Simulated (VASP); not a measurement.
Calculation: vdW-DF-cx, VASP's PBE PAW potentials (set 64) (plane waves; VASP 6.6.1).

Input for VASP

**INCAR**
```
SYSTEM=AuAl2
PREC=Accurate; ENCUT=520; LREAL=F
LASPH=T
EDIFF=1E-7; NELM=100; ALGO=Normal
LMAXMIX=6
ISMEAR=1; SIGMA=0.1
GGA=CX; LUSE_VDW=T; AGGAC=0.0
ISIF=2
LWAVE=F; LCHARG=F
```

### KPOINTS
```
Automatic mesh
0
Gamma
9 9 9
0 0 0
```

POSCAR:
```
AuAl2
1
    0.0000000000     2.9440181918     2.9440181918
    2.9440181918     0.0000000000     2.9440181918
    2.9440181918     2.9440181918     0.0000000000
Al Au
2 1
Direct
  0.2500000000   0.2500000000   0.2500000000
  0.7500000000   0.7500000000   0.7500000000
  0.0000000000   0.0000000000   0.0000000000
```

POTCAR, in this order: Al Au (PBE.64 set). Program: vasp_std.

Unless said otherwise, spin-orbit coupling is left out, though it shifts the bands of the heavy elements here.

**Question.** Estimate the energy per atom (σ→0), pressure, band gap (on the k-mesh).

**Answer.** 
```json
{
  "energy per atom (σ→0)": "-2.452 eV/atom",
  "band gap (on the k-mesh)": "none (metal, semimetal or under 0.01 eV)",
  "pressure": "8.37 GPa"
}
```

File OSZICAR:
```
...
DAV:   7    -0.738672245689E+01    0.69745E-01   -0.28128E-01   900   0.624E+00    0.192E+00
DAV:   8    -0.735725953197E+01    0.29463E-01   -0.22783E-02   984   0.127E+00    0.400E-01
DAV:   9    -0.735628157330E+01    0.97796E-03   -0.32759E-03   928   0.694E-01    0.180E-01
DAV:  10    -0.735639913040E+01   -0.11756E-03   -0.22697E-04   952   0.140E-01    0.370E-02
DAV:  11    -0.735639315162E+01    0.59788E-05   -0.69747E-06  1040   0.247E-02    0.147E-02
DAV:  12    -0.735639380668E+01   -0.65506E-06   -0.19310E-06   900   0.111E-02    0.326E-03
DAV:  13    -0.735639387994E+01   -0.73261E-07   -0.36461E-07   944   0.696E-03
   1 F= -.73563939E+01 E0= -.73564845E+01  d E =0.271787E-03
```

The compound is AuAl2 in the fluorite structure. This cell is one point of a volume scan, at 0.94 of the reference volume. The electron count is odd and the run is not spin-polarised, which forces a metal.
